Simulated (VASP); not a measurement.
These are PBE GGA, VASP's PBE PAW potentials (set 64) (plane waves; VASP 6.6.1) values and carry that method's errors.

VASP ran on this input.

### INCAR
```
ALGO=Normal
EDIFF=1E-6
ENCUT=400
GGA=PE
ISIF=2
ISMEAR=1
LASPH=T
LCHARG=F
LMAXMIX=4
LREAL=Auto
LWAVE=F
NELM=100
PREC=Accurate
SIGMA=0.1
SYSTEM=ZnNi
```

File KPOINTS:
```
Automatic mesh
0
Gamma
11 11 11
0 0 0
```

POSCAR:
```
ZnNi
1
    2.8891300000     0.0000000000     0.0000000000
    0.0000000000     2.8891300000     0.0000000000
    0.0000000000     0.0000000000     2.8891300000
Zn Ni
1 1
Direct
  0.5000000000   0.5000000000   0.5000000000
  0.0000000000   0.0000000000   0.0000000000
```

POTCAR, in this order: Zn Ni (PBE.64 set). Program: vasp_std.

Problem. What will the output report for the number of irreducible k-points (NKPTS), number of bands (NBANDS), largest plane-wave count, number of space-group operations, FFT grid (NGX, NGY, NGZ)?

Solution. 
The number of irreducible k-points (NKPTS) is 56 and the number of bands (NBANDS) comes out as 15. The largest plane-wave count is 461. The number of space-group operations is 48. The FFT grid (NGX, NGY, NGZ) is 20 × 20 × 20.

The structure comes from a computed database's ZnNi entry (Pm-3m); how it stands against other phases isn't given here. The cell was not relaxed at this level. The run is one of a series of settings (LREAL = Auto against the base run), some of them coarse on purpose. The run is not spin-polarised, so no magnetic state was tried.
